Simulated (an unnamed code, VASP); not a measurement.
**Te2Pt in two plane-wave programs**

Aim: how closely do two programs agree when they are given the same cell, functional and k mesh? The cell is taken from a series of runs on this material, whose earlier steps may have relaxed, scaled, displaced or heated it; both programs get it as it stands.

Main program and level: unnamed code; plane waves, with VASP 6.6.1 beside it; PBE.

### Step 1. Set-up

The cell holds 3 atoms: 1 Pt and 2 Te. Its edges and angles: a = 3.982 Å, b = 3.923 Å, c = 31.000 Å, α = 90.0°, β = 90.0°, γ = 120.5°. Vacuum lies along c.

### Step 2. VASP: zone-centre phonons, PBE

Second derivatives magnify differences that forces hide, and they need a tight electronic threshold.

Lines of VASP's logs that name or quote its potential files are left out.

The input, INCAR:

```
SYSTEM = Te2Pt
PREC = Accurate
ENCUT = 500
EDIFF = 1E-08
NELM = 120
ISMEAR = 1
SIGMA = 0.2
LREAL = .FALSE.
ALGO = Normal
GGA = PE
NBANDS = 17
LASPH = .TRUE.
LORBIT = 11
LWAVE = .FALSE.
LCHARG = .FALSE.
ISIF = 2
IBRION = 8
GGA_COMPAT = .FALSE.
NELMDL = -8
KPAR = 2
```

The input, POSCAR:

```
Te2Pt
1.0
    3.9816489193      0.0000000000      0.0000000000
   -1.9908244597      3.3805971697      0.0000000000
    0.0000000000      0.0000000000     31.0000000000
Pt Te
1 2
Direct
    0.3306797994      0.6613595987      0.3225806452
    0.6679934337      0.3359868673      0.3718007882
    0.6679934337      0.3359868673      0.2733605022
```

The input, KPOINTS:

```
Automatic mesh
0
Gamma
12 12 1
0 0 0
```

PAW data sets: Pt and Te (PBE family, release 64).

Started as:

```
$ mpirun -np 2 vasp_std
```

Numbers of over 12 decimals in the logs are rounded to 6 here.

The program printed:

```text
[banner, memory and clock lines left out]
running    2 mpi-ranks, on    1 nodes
 distrk:  each k-point on    1 cores,    2 groups
 distr:  one band on    1 cores,    1 groups

 POSCAR found type information on POSCAR PtTe
 POSCAR found :  2 types and       3 ions
 LDA part: xc-table for (Slater+PW92), standard interpolation
 POSCAR, INCAR and KPOINTS ok, starting setup
 FFT: planning ... GRIDC
 FFT: planning ... GRID_SOFT
 FFT: planning ... GRID
 WAVECAR not read
 entering main loop
       N       E                     dE             d eps       ncg     rms          rms(c)
DAV:   1     0.157782892565E+03    0.15778E+03   -0.62345E+03  1462   0.851E+02
DAV:   2     0.652643450135E+01   -0.15126E+03   -0.14334E+03  2384   0.143E+02
DAV:   3    -0.125094955817E+02   -0.19036E+02   -0.18742E+02  1825   0.617E+01
DAV:   4    -0.129035227252E+02   -0.39403E+00   -0.39291E+00  2118   0.106E+01
DAV:   5    -0.129095271809E+02   -0.60045E-02   -0.59607E-02  2348   0.130E+00
DAV:   6    -0.129096076675E+02   -0.80487E-04   -0.80422E-04  2193   0.111E-01
DAV:   7    -0.129096104898E+02   -0.28223E-05   -0.28221E-05  2398   0.190E-02
DAV:   8    -0.129096105530E+02   -0.63201E-07   -0.63304E-07  2234   0.218E-03    0.127E+01
DAV:   9    -0.126938032070E+02    0.21581E+00   -0.13261E+00  1498   0.897E+00    0.789E+00
DAV:  10    -0.127328711524E+02   -0.39068E-01   -0.12412E+00  1821   0.935E+00    0.269E+00
DAV:  11    -0.125819971801E+02    0.15087E+00   -0.55524E-01  1722   0.605E+00    0.397E-01
DAV:  12    -0.125844911947E+02   -0.24940E-02   -0.36898E-02  1874   0.110E+00    0.308E-01
DAV:  13    -0.125837295261E+02    0.76167E-03   -0.30122E-03  1911   0.429E-01    0.104E-01
DAV:  14    -0.125837434651E+02   -0.13939E-04   -0.10774E-04  1938   0.776E-02    0.597E-02
[...]
DAV:  24    -0.125838972462E+02   -0.64646E-06   -0.28764E-08  1438   0.505E-04    0.409E-04
DAV:  25    -0.125838975767E+02   -0.33050E-06   -0.33811E-09  1510   0.221E-04    0.238E-04
DAV:  26    -0.125838977306E+02   -0.15391E-06   -0.35869E-09  1515   0.449E-04    0.177E-04
DAV:  27    -0.125838978179E+02   -0.87316E-07   -0.12801E-10  1512   0.134E-04    0.163E-04
DAV:  28    -0.125838978578E+02   -0.39811E-07   -0.21935E-13  1493   0.740E-05    0.846E-05
DAV:  29    -0.125838978805E+02   -0.22789E-07    0.48395E-10  1532   0.774E-05    0.423E-05
DAV:  30    -0.125838978981E+02   -0.17581E-07    0.50412E-10  1440   0.662E-05    0.160E-05
DAV:  31    -0.125838979022E+02   -0.40609E-08    0.58494E-10  1347   0.200E-05
   1 F= -.12583898E+02 E0= -.12581984E+02  d E =-.574118E-02
 Linear response reoptimize wavefunctions to high precision
DAV:   1    -0.125838979028E+02   -0.65074E-09    0.60316E-10  1217   0.109E-05
DAV:   2    -0.125838979029E+02   -0.95497E-10    0.60470E-10  1332   0.334E-06
 Linear response DOF=           6
 Linear response progress:
  Degree of freedom:   1/  6
       N       E                     dE             d eps       ncg     rms          rms(c)
RMM:   1    -0.260009351784E+00   -0.26001E+00   -0.27543E-01  4608   0.326E+00
RMM:   2    -0.255642986364E+00    0.43664E-02   -0.61756E-03  3863   0.460E-01    0.162E-01
RMM:   3    -0.255788214413E+00   -0.14523E-03   -0.25561E-04  3805   0.102E-01    0.100E-01
RMM:   4    -0.256403628962E+00   -0.61541E-03   -0.38939E-04  3985   0.111E-01    0.174E-02
RMM:   5    -0.256332056523E+00    0.71572E-04   -0.21295E-05  4012   0.287E-02    0.783E-03
RMM:   6    -0.256309951281E+00    0.22105E-04   -0.40356E-06  4133   0.110E-02    0.166E-03
RMM:   7    -0.256299418900E+00    0.10532E-04   -0.69268E-07  4252   0.471E-03    0.982E-04
RMM:   8    -0.256289826183E+00    0.95927E-05    0.10908E-07  4187   0.150E-03    0.190E-04
RMM:   9    -0.256288754937E+00    0.10712E-05   -0.10913E-07  4497   0.350E-04    0.108E-04
RMM:  10    -0.256288534665E+00    0.22027E-06   -0.13216E-07  4325   0.174E-04    0.286E-05
RMM:  11    -0.256288830917E+00   -0.29625E-06   -0.60280E-08  4581   0.642E-05    0.139E-05
RMM:  12    -0.256289066957E+00   -0.23604E-06   -0.12879E-08  4472   0.309E-05    0.433E-06
RMM:  13    -0.256289100363E+00   -0.33405E-07   -0.82386E-09  4565   0.199E-05    0.144E-06
RMM:  14    -0.256289083124E+00    0.17239E-07   -0.33486E-09  4309   0.130E-05    0.532E-07
RMM:  15    -0.256289080453E+00    0.26713E-08    0.61939E-10  3338   0.116E-05    0.163E-07
 first order change of Fermi-energy   0.66708E-03
 force on displaced ion       1 direction 1 :  -5.018  -0.035   0.000
 Linear response progress:
  Degree of freedom:   2/  6
       N       E                     dE             d eps       ncg     rms          rms(c)
RMM:   1    -0.259390832352E+00   -0.25939E+00   -0.27319E-01  2704   0.326E+00
RMM:   2    -0.255612908563E+00    0.37779E-02   -0.61219E-03  2247   0.458E-01    0.162E-01
RMM:   3    -0.255744196612E+00   -0.13129E-03   -0.26741E-04  2220   0.104E-01    0.998E-02
RMM:   4    -0.256354863951E+00   -0.61067E-03   -0.41201E-04  2371   0.114E-01    0.182E-02
RMM:   5    -0.256290967000E+00    0.63897E-04   -0.23801E-05  2434   0.299E-02    0.878E-03
RMM:   6    -0.256267730999E+00    0.23236E-04   -0.54968E-06  2424   0.134E-02    0.371E-03
RMM:   7    -0.256262832396E+00    0.48986E-05   -0.10122E-06  2507   0.522E-03    0.111E-03
RMM:   8    -0.256251139649E+00    0.11693E-04   -0.14715E-07  2523   0.191E-03    0.579E-04
[...]
RMM:  15    -0.256244884848E+00    0.12097E-06   -0.19839E-08  2702   0.358E-05    0.373E-06
RMM:  16    -0.256244909905E+00   -0.25058E-07   -0.15673E-08  2661   0.204E-05    0.183E-06
RMM:  17    -0.256244917483E+00   -0.75778E-08   -0.59931E-09  2455   0.180E-05    0.885E-07
 first order change of Fermi-energy   0.41324E-01
 force on displaced ion       1 direction 2 :   0.000  -4.961   0.000
 Linear response progress:
  Degree of freedom:   3/  6
       N       E                     dE             d eps       ncg     rms          rms(c)
RMM:   1    -0.285901315841E+00   -0.28590E+00   -0.25903E-01  2730   0.319E+00
RMM:   2    -0.281295588408E+00    0.46057E-02   -0.61849E-03  2282   0.485E-01    0.189E-01
RMM:   3    -0.281416110364E+00   -0.12052E-03   -0.31688E-04  2446   0.105E-01    0.111E-01
RMM:   4    -0.281689147370E+00   -0.27304E-03   -0.18166E-04  2492   0.654E-02    0.504E-02
RMM:   5    -0.281880577034E+00   -0.19143E-03   -0.95510E-05  2545   0.435E-02    0.770E-03
RMM:   6    -0.281864763377E+00    0.15814E-04   -0.36655E-06  2500   0.108E-02    0.453E-03
RMM:   7    -0.281845328263E+00    0.19435E-04   -0.17913E-06  2521   0.726E-03    0.139E-03
RMM:   8    -0.281845843002E+00   -0.51474E-06   -0.32582E-07  2528   0.292E-03    0.893E-04
RMM:   9    -0.281841684079E+00    0.41589E-05   -0.33969E-08  2592   0.855E-04    0.356E-04
RMM:  10    -0.281841573154E+00    0.11092E-06   -0.47046E-09  2565   0.519E-04    0.165E-04
RMM:  11    -0.281842213997E+00   -0.64084E-06   -0.31223E-10  2613   0.274E-04    0.300E-05
RMM:  12    -0.281842127344E+00    0.86653E-07    0.32960E-08  2685   0.684E-05    0.326E-05
RMM:  13    -0.281842155357E+00   -0.28013E-07   -0.75799E-08  2720   0.905E-05    0.151E-05
RMM:  14    -0.281842267878E+00   -0.11252E-06   -0.16299E-07  2795   0.815E-05    0.268E-05
RMM:  15    -0.281842260603E+00    0.72744E-08   -0.69947E-08  2758   0.481E-05    0.149E-05
 first order change of Fermi-energy  -0.20110E-03
 force on displaced ion       1 direction 3 :  -0.000   0.004  -5.367
 Linear response progress:
  Degree of freedom:   4/  6
       N       E                     dE             d eps       ncg     rms          rms(c)
RMM:   1    -0.418798154809E-01   -0.41880E-01    0.31635E-02  6216   0.104E+00
RMM:   2    -0.412586356112E-01    0.62118E-03   -0.19738E-03  4116   0.225E-01    0.763E-02
RMM:   3    -0.411681093704E-01    0.90526E-04   -0.12516E-04  4091   0.614E-02    0.489E-02
RMM:   4    -0.410927181964E-01    0.75391E-04   -0.25338E-05  4302   0.277E-02    0.172E-02
RMM:   5    -0.410730606728E-01    0.19658E-04   -0.24845E-06  4400   0.936E-03    0.467E-03
RMM:   6    -0.410724962701E-01    0.56440E-06   -0.32192E-07  4487   0.344E-03    0.175E-03
RMM:   7    -0.410724126479E-01    0.83622E-07   -0.55468E-08  4536   0.836E-04    0.113E-03
RMM:   8    -0.410719983872E-01    0.41426E-06   -0.38808E-08  4456   0.526E-04    0.204E-04
RMM:   9    -0.410719182407E-01    0.80146E-07    0.12565E-07  4509   0.215E-04    0.790E-05
RMM:  10    -0.410719192307E-01   -0.99009E-09   -0.23333E-08  4549   0.687E-05    0.376E-05
 first order change of Fermi-energy  -0.43526E-03
 force on displaced ion       2 direction 1 :  -3.051  -0.010   0.003
 Linear response progress:
  Degree of freedom:   5/  6
       N       E                     dE             d eps       ncg     rms          rms(c)
RMM:   1    -0.415731090815E-01   -0.41573E-01    0.28800E-02  3582   0.103E+00
RMM:   2    -0.408886035680E-01    0.68451E-03   -0.18818E-03  2393   0.223E-01    0.738E-02
RMM:   3    -0.407985614678E-01    0.90042E-04   -0.11465E-04  2378   0.603E-02    0.469E-02
RMM:   4    -0.407194190660E-01    0.79142E-04   -0.22358E-05  2509   0.267E-02    0.173E-02
RMM:   5    -0.406964691764E-01    0.22950E-04   -0.41367E-06  2585   0.114E-02    0.601E-03
RMM:   6    -0.406945459945E-01    0.19232E-05   -0.18385E-06  2567   0.532E-03    0.328E-03
RMM:   7    -0.406942479534E-01    0.29804E-06   -0.16141E-07  2585   0.219E-03    0.940E-04
RMM:   8    -0.406938209324E-01    0.42702E-06    0.14334E-08  2621   0.609E-04    0.215E-04
RMM:   9    -0.406935690882E-01    0.25184E-06   -0.21407E-09  2623   0.250E-04    0.707E-05
RMM:  10    -0.406935211428E-01    0.47945E-07    0.25505E-08  2612   0.952E-05    0.446E-05
RMM:  11    -0.406934747548E-01    0.46388E-07    0.16135E-08  2593   0.671E-05    0.165E-05
RMM:  12    -0.406934947972E-01   -0.20042E-07    0.67756E-09  2661   0.367E-05    0.951E-06
RMM:  13    -0.406935066575E-01   -0.11860E-07    0.21537E-08  2676   0.430E-05    0.823E-06
RMM:  14    -0.406935079776E-01   -0.13201E-08    0.29160E-08  2705   0.199E-05    0.490E-06
 first order change of Fermi-energy  -0.21886E-01
 force on displaced ion       2 direction 2 :   0.000  -3.006   0.000
 Linear response progress:
  Degree of freedom:   6/  6
       N       E                     dE             d eps       ncg     rms          rms(c)
RMM:   1    -0.748218206917E-01   -0.74822E-01    0.34840E-02  3374   0.101E+00
RMM:   2    -0.744654325417E-01    0.35639E-03   -0.17127E-03  2365   0.222E-01    0.188E-01
RMM:   3    -0.743128663095E-01    0.15257E-03   -0.23353E-04  2543   0.819E-02    0.116E-01
RMM:   4    -0.742823199301E-01    0.30546E-04   -0.24193E-04  2596   0.678E-02    0.593E-02
RMM:   5    -0.742065161133E-01    0.75804E-04   -0.73735E-05  2559   0.407E-02    0.160E-02
RMM:   6    -0.742083736448E-01   -0.18575E-05   -0.25321E-06  2551   0.921E-03    0.106E-02
RMM:   7    -0.742089625938E-01   -0.58895E-06   -0.15445E-06  2587   0.635E-03    0.170E-03
RMM:   8    -0.742083034122E-01    0.65918E-06   -0.17130E-07  2607   0.270E-03    0.849E-04
RMM:   9    -0.742085236822E-01   -0.22027E-06   -0.25245E-08  2606   0.742E-04    0.498E-04
RMM:  10    -0.742087303173E-01   -0.20664E-06   -0.22781E-08  2607   0.356E-04    0.216E-04
RMM:  11    -0.742092846338E-01   -0.55432E-06   -0.48746E-08  2646   0.205E-04    0.126E-04
RMM:  12    -0.742099097368E-01   -0.62510E-06    0.53588E-08  2700   0.179E-04    0.620E-05
RMM:  13    -0.742103654706E-01   -0.45573E-06    0.52431E-08  2725   0.120E-04    0.576E-05
RMM:  14    -0.742108104446E-01   -0.44497E-06   -0.91082E-08  2739   0.104E-04    0.274E-05
RMM:  15    -0.742108589335E-01   -0.48489E-07   -0.97548E-08  2788   0.576E-05    0.126E-05
RMM:  16    -0.742108657368E-01   -0.68033E-08   -0.10569E-08  2766   0.314E-05    0.615E-06
 first order change of Fermi-energy  -0.11936E+01
 force on displaced ion       2 direction 3 :   0.000  -0.020  -6.904
 Linear response finished
```

Hardware: 2 MPI ranks of Intel Xeon Platinum 8259CL at 2.50GHz (Skylake/Cascade Lake), shared host.

OUTCAR, selected parts (step 2):

```text
ion  position               nearest neighbor table
   1  0.331  0.661  0.323-   2 2.74   3 2.74   2 2.74   3 2.74   2 2.74   3 2.74
   2  0.668  0.336  0.372-   1 2.74   1 2.74   1 2.74   3 3.05
   3  0.668  0.336  0.273-   1 2.74   1 2.74   1 2.74   2 3.05

  LATTYP: Found a base centered orthorhombic cell.
 ALAT       =     3.9816489193
 B/A-ratio  =     1.6980890270
 C/A-ratio  =     7.7857190898

 Subroutine GETGRP returns: Found  4 space group operations
 (whereof  2 operations were pure point group operations)

The static configuration has the point symmetry C_1h.
 The point group associated with its full space group is C_2v.

 Found     43 irreducible k-points:

   k-points           NKPTS =     43   k-points in BZ     NKDIM =     43   number of bands    NBANDS=     17

   dimension x,y,z NGX =    30 NGY =   30 NGZ =  240
   dimension x,y,z NGXF=    60 NGYF=   60 NGZF=  480

   ENCUT  =  500.0 eV  36.75 Ry    6.06 a.u.   7.26  7.15 56.52*2*pi/ulx,y,z

   NELECT =      22.0000    total number of electrons

 k-points in reciprocal lattice and weights: Automatic mesh
   0.00000000  0.00000000  0.00000000       0.007
   0.08333333  0.00000000  0.00000000       0.028
   0.16666667 -0.00000000  0.00000000       0.028
   0.25000000  0.00000000  0.00000000       0.028
   0.33333333 -0.00000000  0.00000000       0.028
   0.41666667 -0.00000000  0.00000000       0.028
   0.50000000  0.00000000  0.00000000       0.014
   0.00000000  0.08333333  0.00000000       0.014
   0.08333333  0.08333333  0.00000000       0.028
[...]
0.16666667  0.41666667  0.00000000       0.014
   0.00000000  0.50000000  0.00000000       0.007

 average (electrostatic) potential at core
       1 -76.2732       2 -97.2237       3 -97.2237

  Total       -0.7027836     -0.2869241     -0.0633205      0.0000000      0.0000000      0.0000000
  in kB       -2.6984483     -1.1016902     -0.2431289      0.0000000      0.0000000      0.0000000
  external PRESSURE =      -1.3477558 kB  Pullay stress =       0.0000000 kB

  energy-cutoff  :      500.00
  volume of cell :      417.27
      direct lattice vectors                 reciprocal lattice vectors
     3.981648919  0.000000000  0.000000000     0.251152229  0.147902863  0.000000000
    -1.990824460  3.380597170  0.000000000     0.000000000  0.295805726  0.000000000
     0.000000000  0.000000000 31.000000000     0.000000000  0.000000000  0.032258065

 POSITION                                       TOTAL-FORCE (eV/Angst)
 -----------------------------------------------------------------------------------
      0.00000      2.23579     10.00000        -0.000000      0.001587      0.000000
      1.99082      1.13584     11.52582         0.000000     -0.000794     -0.016286
      1.99082      1.13584      8.47418         0.000000     -0.000794      0.016286
 -----------------------------------------------------------------------------------
    total drift:                                0.000000      0.000159      0.000014

 Eigenvectors and eigenvalues of the dynamical matrix
 ----------------------------------------------------

   1 f  =    4.617422 THz    29.012120 2PiTHz  154.020630 cm-1    19.096116 meV
             X         Y         Z           dx          dy          dz
      0.000000  2.235790 10.000000    -0.000000    0.030385   -0.000000
      1.990824  1.135836 11.525824     0.000000   -0.018672   -0.706534
      1.990824  1.135836  8.474176     0.000000   -0.018672    0.706534

   2 f  =    3.448582 THz    21.668082 2PiTHz  115.032327 cm-1    14.262184 meV
             X         Y         Z           dx          dy          dz
      0.000000  2.235790 10.000000     0.000000    0.000000    0.750853
      1.990824  1.135836 11.525824    -0.000000    0.049415   -0.464401
      1.990824  1.135836  8.474176     0.000000   -0.049415   -0.464401

   3 f  =    3.330000 THz    20.923005 2PiTHz  111.076834 cm-1    13.771766 meV
             X         Y         Z           dx          dy          dz
      0.000000  2.235790 10.000000     0.752928   -0.000000   -0.000000
      1.990824  1.135836 11.525824    -0.465349    0.000000   -0.000000
      1.990824  1.135836  8.474176    -0.465349    0.000000    0.000000

   4 f  =    3.308112 THz    20.785480 2PiTHz  110.346736 cm-1    13.681245 meV
             X         Y         Z           dx          dy          dz
      0.000000  2.235790 10.000000    -0.000000   -0.752415    0.000000
      1.990824  1.135836 11.525824     0.000000    0.464893   -0.028465
      1.990824  1.135836  8.474176     0.000000    0.464893    0.028465

   5 f  =    2.624068 THz    16.487507 2PiTHz   87.529493 cm-1    10.852269 meV
             X         Y         Z           dx          dy          dz
      0.000000  2.235790 10.000000    -0.000000   -0.000000    0.000000
      1.990824  1.135836 11.525824     0.707107   -0.000000   -0.000000
      1.990824  1.135836  8.474176    -0.707107    0.000000   -0.000000

   6 f  =    2.596980 THz    16.317304 2PiTHz   86.625917 cm-1    10.740240 meV
             X         Y         Z           dx          dy          dz
      0.000000  2.235790 10.000000    -0.000000    0.000000   -0.052574
      1.990824  1.135836 11.525824     0.000000    0.705378    0.032556
      1.990824  1.135836  8.474176    -0.000000   -0.705378    0.032556

   7 f/i=    0.000475 THz     0.002988 2PiTHz    0.015860 cm-1     0.001966 meV
             X         Y         Z           dx          dy          dz
      0.000000  2.235790 10.000000     0.658103    0.000000    0.000000
      1.990824  1.135836 11.525824     0.532400    0.000000    0.000000
      1.990824  1.135836  8.474176     0.532400    0.000000    0.000000

   8 f/i=    0.000749 THz     0.004704 2PiTHz    0.024974 cm-1     0.003096 meV
             X         Y         Z           dx          dy          dz
      0.000000  2.235790 10.000000     0.000000    0.000000   -0.658374
      1.990824  1.135836 11.525824     0.000000    0.000029   -0.532233
      1.990824  1.135836  8.474176     0.000000   -0.000029   -0.532233

   9 f/i=    0.001112 THz     0.006985 2PiTHz    0.037083 cm-1     0.004598 meV
             X         Y         Z           dx          dy          dz
      0.000000  2.235790 10.000000    -0.000000    0.657988    0.000000
      1.990824  1.135836 11.525824    -0.000000    0.532471    0.000077
      1.990824  1.135836  8.474176    -0.000000    0.532471   -0.000077

 ELASTIC MODULI CONTR FROM IONIC RELAXATION (kBar)
 Direction    XX          YY          ZZ          XY          YZ          ZX
 --------------------------------------------------------------------------------
 XX        -128.0700    -56.5765   -136.5715      0.0000      0.0000     -0.0000
 YY         -56.5765   -111.0456   -128.1419      0.0000     -0.0000     -0.0000
 ZZ        -136.5715   -128.1419   -199.0719      0.0000     -0.0000     -0.0000
 XY           0.0000      0.0000      0.0000    -33.9174      0.0000      0.0000
 YZ          -0.0000     -0.0000     -0.0000      0.0000    -58.1044      0.0000
 ZX          -0.0000     -0.0000     -0.0000      0.0000      0.0000    -56.8388
 --------------------------------------------------------------------------------
```

[end of part 1 of 2]

[Lines on the potential files, build, host, timing and source positions are cut from VASP's logs without a mark.]

[Logs are printed without paths, hosts, clocks, repeated set-up lines and the standing remarks that a program may print on its own settings, such as how far it seeks lower states.]

[Hosts, paths, dates, database ids (printed as entryN), source tags and the programs' standing remarks are cut or masked in the printed files.]

[VASP runs that did not converge can be left out without a line of their own.]
